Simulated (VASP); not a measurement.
Calculation: PBEsol GGA, VASP's PBE PAW potentials (set 64) (plane waves; VASP).

VASP input:

KPOINTS:
```
Automatic mesh
0
G
  4 4 4
0 0 0
```

INCAR:
```
SYSTEM = ZnF2
PREC = Accurate
ENCUT = 400
EDIFF = 1E-6
NELM = 100
ALGO = Normal
LREAL = .FALSE.
LASPH = .TRUE.
ISMEAR = -1
SIGMA = 0.136
GGA = PS
LMAXMIX = 4
LWAVE = .FALSE.
LCHARG = .FALSE.
ISIF = 3
IBRION = 2
NSW = 50
EDIFFG = -0.01
```

### POSCAR
```
ZnF2
1.0
  4.7560830000   0.0000000000   0.0000000000
  0.0000000000   4.7560830000   0.0000000000
  0.0000000000   0.0000000000   3.1682920000
Zn F
2 4
Cartesian
  2.3780415000   2.3780415000   1.5841460000
  0.0000000000   0.0000000000   0.0000000000
  3.3143239994   3.3143239994   0.0000000000
  1.4417590006   1.4417590006   0.0000000000
  3.8198005006   0.9362824994   1.5841460000
  0.9362824994   3.8198005006   1.5841460000
```

POTCAR, in this order: Zn F (PBE.64 set). Program: vasp_std.

At this cut-off the stress carries a Pulay error, which pulls relaxed volumes low. Gaps are read on the run's mesh, which can miss a band edge. Energy and stress use the plane-wave basis of the starting cell.

Q: Predict the energy per atom (σ→0), volume per atom, band gap (on the k-mesh).

A: 
```yaml
energy per atom (σ→0): -4.164 eV/atom
band gap (on the k-mesh): 3.39 eV
volume_per_atom: 11.07 Å^3/atom
```

**OSZICAR**
```
...
       N       E                     dE             d eps       ncg     rms          rms(c)
DAV:   1    -0.249839160479E+02   -0.10684E-02   -0.18909E-02  1306   0.195E+00    0.251E-01
DAV:   2    -0.249829571513E+02    0.95890E-03   -0.34516E-03  1359   0.730E-01    0.794E-02
DAV:   3    -0.249828793953E+02    0.77756E-04   -0.12672E-04  1335   0.313E-01    0.406E-02
DAV:   4    -0.249828557846E+02    0.23611E-04   -0.38870E-05  1784   0.124E-01    0.653E-03
DAV:   5    -0.249828561337E+02   -0.34902E-06   -0.10287E-05  1130   0.394E-02    0.201E-03
DAV:   6    -0.249828561326E+02    0.10768E-08   -0.42113E-07   558   0.142E-02
   8 F= -.24982856E+02 E0= -.24982855E+02  d E =-.859055E-05
```

The structure comes from a computed database's ZnF2 entry; how it stands against other phases isn't given here. This run relaxes it. Symmetry was kept, so distortions that lower it aren't found. The k-mesh is coarse (spacing up to 0.51 per Å, 2π included), so the numbers may not be converged in it. The run is one of a series of settings (EDIFFG = -0.01, IBRION = 2, ISIF = 3, ISMEAR = -1, NSW = 50, SIGMA = 0.136, KPOINTS 4×4×4 Γ-centred mesh against the base run), some of them coarse on purpose.
